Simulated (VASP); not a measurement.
# LaCoPO with PBE + D3(BJ) + U: from relaxation to properties, part 5 of 8

What structure and properties does PBE + D3(BJ) + U give LaCoPO, and how near are they to the measured ones? The start is a computed cell from the Materials Project.

VASP 6.6.1; PBE with D3(BJ), DFT+U (Co d 3 eV), spin-polarised from a ferromagnetic start; plane waves and PAW (La, Co, P, O).

Still holding for the runs below: The magnetic state follows from one typed start and may not be the lowest. The k-mesh is coarse for a metal.

So far, moment of the cell, from the last line of the log (μB): step 2 (full relaxation (PBE + D3(BJ) + U)) 1.36; step 3 (second relaxation) 1.36. The relaxed cell has a = 3.960, c = 8.087 Å (conventional setting).

### Step 5. Band structure (PBE + D3(BJ) + U)

The mesh alone shows little of the dispersion and can miss band extrema, so KPOINTS_OPT adds a path through the symmetry points after the self-consistent cycle.

The input, INCAR:

```
SYSTEM = LaCoPO
PREC = Accurate
ENCUT = 520
EDIFF = 1E-06
NELM = 150
ISMEAR = 0
SIGMA = 0.05
LREAL = .FALSE.
ALGO = Normal
GGA = PE
IVDW = 12
NBANDS = 56
ISPIN = 2
MAGMOM = -0.003 -0.003 0.739 0.739 -0.001 -0.001 -0.003 -0.003
LDAU = .TRUE.
LDAUTYPE = 2
LDAUL = -1 2 -1 -1
LDAUU = 0 3 0 0
LDAUJ = 0 0 0 0
LDAUPRINT = 1
LASPH = .TRUE.
LMAXMIX = 6
AMIX = 0.2
BMIX = 1E-04
AMIX_MAG = 0.8
BMIX_MAG = 1E-04
LORBIT = 11
LWAVE = .FALSE.
LCHARG = .FALSE.
KPAR = 4
```

The input, POSCAR:

```
LaCoPO
1.0
    3.9602040739      0.0000000000      0.0000000000
    0.0000000000      3.9602040739      0.0000000000
    0.0000000000      0.0000000000      8.0870311292
La Co P O
2 2 2 2
Direct
    0.0000000000      0.5000000000      0.8445631457
    0.5000000000      0.0000000000      0.1554368543
    0.5000000000      0.5000000000      0.5000000000
    0.0000000000      0.0000000000      0.5000000000
    0.5000000000      0.0000000000      0.6201900875
    0.0000000000      0.5000000000      0.3798099125
    0.0000000000      0.0000000000      0.0000000000
    0.5000000000      0.5000000000      0.0000000000
```

The input, KPOINTS:

```
Automatic mesh
0
Gamma
5 5 3
0 0 0
```

The input, KPOINTS_OPT:

```
Line mode
12
Line-mode
Reciprocal
  0.00000000   0.00000000   0.00000000 GAMMA
  0.00000000   0.50000000   0.00000000 X

  0.00000000   0.50000000   0.00000000 X
  0.50000000   0.50000000   0.00000000 M

  0.50000000   0.50000000   0.00000000 M
  0.00000000   0.00000000   0.00000000 GAMMA

  0.00000000   0.00000000   0.00000000 GAMMA
  0.00000000   0.00000000   0.50000000 Z

  0.00000000   0.00000000   0.50000000 Z
  0.00000000   0.50000000   0.50000000 R

  0.00000000   0.50000000   0.50000000 R
  0.50000000   0.50000000   0.50000000 A

  0.50000000   0.50000000   0.50000000 A
  0.00000000   0.00000000   0.50000000 Z

  0.00000000   0.50000000   0.00000000 X
  0.00000000   0.50000000   0.50000000 R

  0.50000000   0.50000000   0.00000000 M
  0.50000000   0.50000000   0.50000000 A
```

The projector-augmented-wave data sets are La, Co, P and O (PBE family, release 64).

Run with:

```
$ mpirun -np 4 vasp_std
```

Output:

```text
[... set-up lines as in an earlier step ...]
 entering main loop
       N       E                     dE             d eps       ncg     rms          rms(c)
DAV:   1     0.625046470635E+03    0.62505E+03   -0.21870E+04  3120   0.160E+03
DAV:   2     0.838511682576E+02   -0.54120E+03   -0.44595E+03  2840   0.315E+02
DAV:   3    -0.486685512364E+02   -0.13252E+03   -0.11860E+03  3160   0.162E+02
DAV:   4    -0.626651938127E+02   -0.13997E+02   -0.13549E+02  4144   0.531E+01
DAV:   5    -0.634574398074E+02   -0.79225E+00   -0.78590E+00  4960   0.132E+01    0.264E+01
DAV:   6    -0.623717644126E+02    0.10857E+01   -0.60896E+01  4880   0.627E+01    0.256E+01
DAV:   7    -0.549337394953E+02    0.74380E+01   -0.28384E+01  4480   0.492E+01    0.959E+00
DAV:   8    -0.553883450804E+02   -0.45461E+00   -0.85022E+00  4632   0.126E+01    0.853E+00
DAV:   9    -0.552668216606E+02    0.12152E+00   -0.77214E-01  4688   0.713E+00    0.569E+00
DAV:  10    -0.552839253825E+02   -0.17104E-01   -0.77496E-01  4248   0.726E+00    0.236E+00
DAV:  11    -0.552858211723E+02   -0.18958E-02   -0.20725E-01  4304   0.251E+00    0.133E+00
DAV:  12    -0.552984164333E+02   -0.12595E-01   -0.38624E-02  4632   0.166E+00    0.462E-01
DAV:  13    -0.553007594380E+02   -0.23430E-02   -0.12950E-02  4088   0.559E-01    0.199E-01
DAV:  14    -0.553009474624E+02   -0.18802E-03   -0.16106E-03  4496   0.280E-01    0.155E-01
DAV:  15    -0.553012752839E+02   -0.32782E-03   -0.44805E-04  5000   0.143E-01    0.826E-02
DAV:  16    -0.553014012505E+02   -0.12597E-03   -0.16394E-04  4400   0.843E-02    0.402E-02
DAV:  17    -0.553014366631E+02   -0.35413E-04   -0.60571E-05  4512   0.529E-02    0.170E-02
DAV:  18    -0.553014469033E+02   -0.10240E-04   -0.16209E-05  4640   0.242E-02    0.876E-03
DAV:  19    -0.553014486755E+02   -0.17722E-05   -0.35932E-06  2736   0.118E-02    0.466E-03
DAV:  20    -0.553014490233E+02   -0.34785E-06   -0.11109E-06  2144   0.896E-03
   1 F= -.58202324E+02 E0= -.58201860E+02  d E =-.927731E-03  mag=     1.3601
 Start KPOINTS_OPT (optional k-point list driver)
k-point batch [1-12\108]
       N       E                     dE             ncg
DAV:   1     0.799307068548E+04   -0.14498E+04     3048
DAV:   2     0.156779467844E+04   -0.64253E+04     2824
DAV:   3     0.162145515420E+03   -0.14056E+04     2944
DAV:   4    -0.946573810712E+01   -0.17161E+03     4352
DAV:   5    -0.195057917942E+02   -0.10040E+02     4904
DAV:   6    -0.200634696702E+02   -0.55768E+00     4680
DAV:   7    -0.200917220205E+02   -0.28252E-01     4944
DAV:   8    -0.200931221828E+02   -0.14002E-02     4608
DAV:   9    -0.200931870680E+02   -0.64885E-04     4904
DAV:  10    -0.200931912829E+02   -0.42149E-05     3736
DAV:  11    -0.200931914712E+02   -0.18830E-06     2016
[...]
k-point batch [97-108\108]
       N       E                     dE             ncg
DAV:   1     0.777258344389E+04   -0.18626E+05     3000
DAV:   2     0.147985041968E+04   -0.62927E+04     2888
DAV:   3     0.162393163961E+03   -0.13175E+04     3056
DAV:   4    -0.793776152077E+01   -0.17033E+03     3984
DAV:   5    -0.189042795154E+02   -0.10967E+02     4984
DAV:   6    -0.194961669998E+02   -0.59189E+00     4664
DAV:   7    -0.195234388311E+02   -0.27272E-01     5008
DAV:   8    -0.195245411386E+02   -0.11023E-02     4672
DAV:   9    -0.195245828618E+02   -0.41723E-04     5008
DAV:  10    -0.195245846435E+02   -0.17816E-05     3176
DAV:  11    -0.195245847537E+02   -0.11023E-06     1920
```

The job ended after 4.4 min (4 MPI ranks of Intel Xeon Platinum 8559C (Emerald Rapids), shared host; peak memory 1.9 GiB).

Parts of OUTCAR (step 5):

```text
   k-points           NKPTS =     12   k-points in BZ     NKDIM =     12   number of bands    NBANDS=     56

   NELECT =      62.0000    total number of electrons

atom =   3  type =  2  l = 2

 onsite density matrix

spin component  1

  0.9226 -0.0000 -0.0000  0.0000  0.0000
 -0.0000  0.8262  0.0000  0.0000 -0.0000
 -0.0000  0.0000  0.8535 -0.0000 -0.0000
  0.0000  0.0000 -0.0000  0.8262  0.0000
  0.0000 -0.0000 -0.0000  0.0000  0.7583

spin component  2

  0.3618  0.0000 -0.0000  0.0000 -0.0000
  0.0000  0.7926  0.0000 -0.0000  0.0000
 -0.0000  0.0000  0.7603  0.0000 -0.0000
  0.0000 -0.0000  0.0000  0.7926  0.0000
 -0.0000  0.0000 -0.0000  0.0000  0.7494

 occupancies and eigenvectors

  o =  0.3618  v =  0.0000  0.0000  0.0000  0.0000  0.0000  1.0000  0.0000  0.0000  0.0000  0.0000      0.0000  0.0000  0.0000  0.0000  0.0000  0.0000  0.0000  0.0000  0.0000  0.0000
  o =  0.7494  v =  0.0000  0.0000  0.0000  0.0000  0.0000  0.0000  0.0000  0.0000  0.0000  1.0000      0.0000  0.0000  0.0000  0.0000  0.0000  0.0000  0.0000  0.0000  0.0000  0.0000
  o =  0.7583  v =  0.0000  0.0000  0.0000 -0.0000  1.0000  0.0000  0.0000  0.0000  0.0000  0.0000      0.0000  0.0000  0.0000  0.0000  0.0000  0.0000  0.0000  0.0000  0.0000  0.0000
  o =  0.7603  v =  0.0000  0.0000  0.0000  0.0000  0.0000  0.0000  0.0000  1.0000  0.0000 -0.0000      0.0000  0.0000  0.0000  0.0000  0.0000  0.0000  0.0000  0.0000  0.0000  0.0000
  o =  0.7926  v =  0.0000  0.0000  0.0000  0.0000  0.0000  0.0000  0.0233  0.0000 -0.9997  0.0000      0.0000  0.0000  0.0000  0.0000  0.0000  0.0000  0.0000  0.0000  0.0000  0.0000
  o =  0.7926  v =  0.0000  0.0000  0.0000  0.0000  0.0000  0.0000 -0.9997  0.0000 -0.0233  0.0000      0.0000  0.0000  0.0000  0.0000  0.0000  0.0000  0.0000  0.0000  0.0000  0.0000
  o =  0.8262  v =  0.0000 -0.0021 -0.0000  1.0000  0.0000  0.0000  0.0000  0.0000  0.0000  0.0000      0.0000  0.0000  0.0000  0.0000  0.0000  0.0000  0.0000  0.0000  0.0000  0.0000
  o =  0.8262  v =  0.0000  1.0000 -0.0000  0.0021 -0.0000  0.0000  0.0000  0.0000  0.0000  0.0000      0.0000  0.0000  0.0000  0.0000  0.0000  0.0000  0.0000  0.0000  0.0000  0.0000
  o =  0.8535  v =  0.0000 -0.0000 -1.0000 -0.0000  0.0000  0.0000  0.0000  0.0000  0.0000  0.0000      0.0000  0.0000  0.0000  0.0000  0.0000  0.0000  0.0000  0.0000  0.0000  0.0000
  o =  0.9226  v =  1.0000  0.0000  0.0000  0.0000  0.0000  0.0000  0.0000  0.0000  0.0000  0.0000      0.0000  0.0000  0.0000  0.0000  0.0000  0.0000  0.0000  0.0000  0.0000  0.0000

atom =   4  type =  2  l = 2

 onsite density matrix

spin component  1

  0.9226 -0.0000  0.0000  0.0000  0.0000
 -0.0000  0.8262 -0.0000  0.0000  0.0000
  0.0000 -0.0000  0.8535 -0.0000 -0.0000
  0.0000  0.0000 -0.0000  0.8262  0.0000
  0.0000  0.0000 -0.0000  0.0000  0.7583

spin component  2

  0.3618  0.0000 -0.0000 -0.0000 -0.0000
  0.0000  0.7926  0.0000 -0.0000 -0.0000
 -0.0000  0.0000  0.7603  0.0000 -0.0000
 -0.0000 -0.0000  0.0000  0.7926  0.0000
 -0.0000 -0.0000 -0.0000  0.0000  0.7494

 occupancies and eigenvectors

  o =  0.3618  v =  0.0000  0.0000  0.0000  0.0000  0.0000  1.0000  0.0000  0.0000  0.0000  0.0000      0.0000  0.0000  0.0000  0.0000  0.0000  0.0000  0.0000  0.0000  0.0000  0.0000
  o =  0.7494  v =  0.0000  0.0000  0.0000  0.0000  0.0000  0.0000  0.0000  0.0000 -0.0000  1.0000      0.0000  0.0000  0.0000  0.0000  0.0000  0.0000  0.0000  0.0000  0.0000  0.0000
  o =  0.7583  v =  0.0000  0.0000 -0.0000 -0.0000  1.0000  0.0000  0.0000  0.0000  0.0000  0.0000      0.0000  0.0000  0.0000  0.0000  0.0000  0.0000  0.0000  0.0000  0.0000  0.0000
  o =  0.7603  v =  0.0000  0.0000  0.0000  0.0000  0.0000  0.0000  0.0000  1.0000 -0.0000 -0.0000      0.0000  0.0000  0.0000  0.0000  0.0000  0.0000  0.0000  0.0000  0.0000  0.0000
  o =  0.7926  v =  0.0000  0.0000  0.0000  0.0000  0.0000  0.0000  0.2637  0.0000  0.9646  0.0000      0.0000  0.0000  0.0000  0.0000  0.0000  0.0000  0.0000  0.0000  0.0000  0.0000
  o =  0.7926  v =  0.0000  0.0000  0.0000  0.0000  0.0000  0.0000  0.9646 -0.0000 -0.2637 -0.0000      0.0000  0.0000  0.0000  0.0000  0.0000  0.0000  0.0000  0.0000  0.0000  0.0000
  o =  0.8262  v =  0.0000  0.3830 -0.0000  0.9238  0.0000  0.0000  0.0000  0.0000  0.0000  0.0000      0.0000  0.0000  0.0000  0.0000  0.0000  0.0000  0.0000  0.0000  0.0000  0.0000
  o =  0.8262  v =  0.0000  0.9238 -0.0000 -0.3830 -0.0000  0.0000  0.0000  0.0000  0.0000  0.0000      0.0000  0.0000  0.0000  0.0000  0.0000  0.0000  0.0000  0.0000  0.0000  0.0000
  o =  0.8535  v =  0.0000 -0.0000 -1.0000  0.0000 -0.0000  0.0000  0.0000  0.0000  0.0000  0.0000      0.0000  0.0000  0.0000  0.0000  0.0000  0.0000  0.0000  0.0000  0.0000  0.0000
  o =  0.9226  v =  1.0000  0.0000  0.0000  0.0000  0.0000  0.0000  0.0000  0.0000  0.0000  0.0000      0.0000  0.0000  0.0000  0.0000  0.0000  0.0000  0.0000  0.0000  0.0000  0.0000

 E-fermi :   8.7765

 spin component 1
 k-point     1 :       0.0000    0.0000    0.0000
  band No.  band energies     occupation
    ...
     27       6.7245      1.00000
     28       6.8570      1.00000
     29       7.5910      1.00000
     30       7.5910      1.00000
     31       7.9397      1.00000
     32      10.4533      0.00000
     33      10.5839      0.00000
     34      10.9225      0.00000
     35      10.9225      0.00000
     36      11.0325      0.00000
    ...

 k-point     2 :       0.2000    0.0000    0.0000
  band No.  band energies     occupation
    ...
     27       6.6477      1.00000
     28       6.6832      1.00000
     29       7.0942      1.00000
     30       7.9515      1.00000
     31       7.9598      1.00000
     32       9.7444      0.00000
     33      10.4359      0.00000
     34      10.4992      0.00000
     35      10.9072      0.00000
     36      11.4916      0.00000
    ...

 Edisp (eV)   -2.90087

  Total       0.02204     0.02204    -0.03088     0.00000     0.00000     0.00000
  in kB       0.27837     0.27837    -0.39004     0.00000     0.00000     0.00000
  external pressure =        0.06 kB  Pullay stress =        0.00 kB

 POSITION                                       TOTAL-FORCE (eV/Angst)
 -----------------------------------------------------------------------------------
      0.00000      1.98010      6.83001         0.000000      0.000000     -0.001275
      1.98010      0.00000      1.25702         0.000000     -0.000000      0.001275
      1.98010      1.98010      4.04352         0.000000      0.000000     -0.000000
      0.00000      0.00000      4.04352         0.000000     -0.000000     -0.000000
      1.98010      0.00000      5.01550         0.000000      0.000000     -0.003516
      0.00000      1.98010      3.07153         0.000000      0.000000      0.003516
      0.00000      0.00000      0.00000         0.000000     -0.000000     -0.000000
      1.98010      1.98010      0.00000         0.000000      0.000000     -0.000000
 -----------------------------------------------------------------------------------
    total drift:                                0.000000      0.000000      0.000000

  FREE ENERGIE OF THE ION-ELECTRON SYSTEM (eV)
  ---------------------------------------------------
  free  energy   TOTEN  =       -58.2023240043 eV

  energy  without entropy=      -58.2013962734  energy(sigma->0) =      -58.20186014

[... 9 parts as in an earlier step ...]

[... 13 further parts left out ...]
```

Spin-orbit coupling is off here; with elements this heavy it splits and shifts levels by tenths of an eV or more.

Numbers from this step:

```
SCF cycles   : 20
bands        : 56
Fermi energy : 8.777 eV
pressure     : 0.005557 GPa
```

Spin up. The electronic bands at the labelled points (eV, zero at the Fermi level; # counts the bands kept):

```tsv
point	#16	#17	#18	#19	#20	#21	#22	#23
Γ	-1.92	-1.19	-1.19	-0.84	1.68	1.81	2.15	2.15
0.45 of the way	-2.12	-1.73	-0.84	-0.72	0.84	1.59	1.62	2.19
X	-2.44	-1.52	-1.52	0.42	0.42	0.84	0.84	2.56
0.55 of the way	-2.17	-1.76	-1.76	-0.92	-0.92	-0.11	-0.11	2.97
M	-1.87	-1.73	-1.73	-1.46	-1.46	-1.24	-1.24	2.98
0.45 of the way	-2.07	-1.98	-1.34	-1.14	-0.01	0.07	0.57	2.95
Γ	-1.92	-1.19	-1.19	-0.84	1.68	1.81	2.15	2.15
0.55 of the way	-1.92	-1.18	-1.18	-0.71	1.58	1.66	2.06	2.06
Z	-1.92	-1.18	-1.18	-0.59	1.39	1.64	2.01	2.01
0.55 of the way	-2.15	-1.78	-0.96	-0.48	0.83	1.38	1.74	2.32
R	-2.40	-1.55	-1.55	0.53	0.53	0.97	0.97	2.63
0.55 of the way	-2.18	-1.67	-1.67	-0.94	-0.94	-0.29	-0.29	3.02
A	-1.86	-1.78	-1.78	-1.46	-1.46	-1.29	-1.29	3.03
0.55 of the way	-2.01	-1.87	-1.31	-0.98	0.41	0.51	1.05	2.74
Z	-1.92	-1.18	-1.18	-0.59	1.39	1.64	2.01	2.01
jump to X	-2.44	-1.52	-1.52	0.42	0.42	0.84	0.84	2.56
0.45 of the way	-2.42	-1.53	-1.53	0.47	0.47	0.90	0.90	2.59
R	-2.40	-1.55	-1.55	0.53	0.53	0.97	0.97	2.63
jump to M	-1.87	-1.73	-1.73	-1.46	-1.46	-1.24	-1.24	2.98
0.45 of the way	-1.86	-1.75	-1.75	-1.46	-1.46	-1.26	-1.26	3.00
A	-1.86	-1.78	-1.78	-1.46	-1.46	-1.29	-1.29	3.03
```

Of the projections kept (La, Co, P, O), the largest for each band there; the rest of the weight can lie on other orbitals:

```tsv
point	#16	#17	#18	#19	#20	#21	#22	#23
Γ	Co 1.00	Co 0.91	Co 0.91	Co 0.81	La 0.56	La 0.50	Co 0.56	Co 0.56
X	Co 0.89	Co 0.88	Co 0.88	Co 0.67	Co 0.67	Co 0.58	Co 0.58	La 0.75
M	Co 1.00	Co 0.60	Co 0.60	Co 0.96	Co 0.96	Co 0.69	Co 0.69	La 0.98
Γ	Co 1.00	Co 0.91	Co 0.91	Co 0.81	La 0.56	La 0.50	Co 0.56	Co 0.56
Z	Co 1.00	Co 0.88	Co 0.88	Co 0.67	La 0.52	La 0.86	Co 0.53	Co 0.53
R	Co 0.87	Co 0.87	Co 0.87	Co 0.66	Co 0.66	Co 0.57	Co 0.57	La 0.79
```

Spin down. The electronic bands at the labelled points (eV, zero at the Fermi level; # counts the bands kept):

```tsv
point	#15	#16	#17	#18	#19	#20	#21	#22
Γ	-1.31	-0.72	-0.72	-0.26	1.17	1.79	1.90	2.24
0.45 of the way	-1.42	-1.09	-0.89	-0.30	1.09	1.28	1.66	2.06
X	-1.40	-1.40	-0.97	-0.97	1.09	1.09	1.49	1.49
0.55 of the way	-1.61	-1.61	-1.17	-1.17	0.01	0.01	1.09	1.09
M	-1.44	-1.44	-1.26	-1.26	-1.10	-1.10	1.04	1.04
0.45 of the way	-1.62	-1.40	-1.24	-0.62	0.31	0.66	1.12	1.13
Γ	-1.31	-0.72	-0.72	-0.26	1.17	1.79	1.90	2.24
0.55 of the way	-1.23	-0.72	-0.72	-0.18	1.17	1.57	1.74	2.29
Z	-1.17	-0.73	-0.73	-0.11	1.17	1.40	1.62	2.27
0.55 of the way	-1.46	-1.13	-0.96	-0.46	1.07	1.36	1.85	1.86
R	-1.39	-1.39	-1.01	-1.01	1.22	1.22	1.55	1.55
0.55 of the way	-1.61	-1.61	-1.10	-1.10	-0.14	-0.14	1.08	1.08
A	-1.57	-1.57	-1.26	-1.26	-1.14	-1.14	1.04	1.04
0.55 of the way	-1.41	-1.38	-1.16	-0.46	0.62	1.12	1.16	1.36
Z	-1.17	-0.73	-0.73	-0.11	1.17	1.40	1.62	2.27
jump to X	-1.40	-1.40	-0.97	-0.97	1.09	1.09	1.49	1.49
0.45 of the way	-1.39	-1.39	-0.98	-0.98	1.14	1.14	1.51	1.51
R	-1.39	-1.39	-1.01	-1.01	1.22	1.22	1.55	1.55
jump to M	-1.44	-1.44	-1.26	-1.26	-1.10	-1.10	1.04	1.04
0.45 of the way	-1.49	-1.49	-1.26	-1.26	-1.12	-1.12	1.04	1.04
A	-1.57	-1.57	-1.26	-1.26	-1.14	-1.14	1.04	1.04
```

Of the projections kept (La, Co, P, O), the largest for each band there; the rest of the weight can lie on other orbitals:

```tsv
point	#15	#16	#17	#18	#19	#20	#21	#22
Γ	Co 0.95	Co 0.94	Co 0.94	Co 0.84	Co 1.00	La 0.51	La 0.52	La 0.86
X	Co 0.97	Co 0.97	Co 0.90	Co 0.90	Co 0.60	Co 0.60	Co 0.70	Co 0.70
M	Co 0.66	Co 0.66	Co 1.00	Co 1.00	Co 0.74	Co 0.74	Co 0.96	Co 0.96
Γ	Co 0.95	Co 0.94	Co 0.94	Co 0.84	Co 1.00	La 0.51	La 0.52	La 0.86
Z	Co 0.95	Co 0.93	Co 0.93	Co 0.74	Co 1.00	La 0.57	La 0.86	Co 0.53
R	Co 0.96	Co 0.96	Co 0.90	Co 0.90	Co 0.59	Co 0.59	Co 0.69	Co 0.69
```

There is no gap at this level.

(Part 5 of 8 ends here.)

[Lines on the potential files, build, host, timing and source positions are cut from VASP's logs without a mark.]

[Logs are printed without paths, hosts, clocks, repeated set-up lines and the standing remarks that a program may print on its own settings, such as how far it seeks lower states.]

[Hosts, paths, dates, database ids (printed as entryN), source tags and the programs' standing remarks are cut or masked in the printed files.]

[A measured line is paired with the nearest computed mode of its activity, which favours agreement.]

[In band tables of VASP the shares of atoms and orbitals are scaled to a sum of 1 inside the atoms' spheres.]
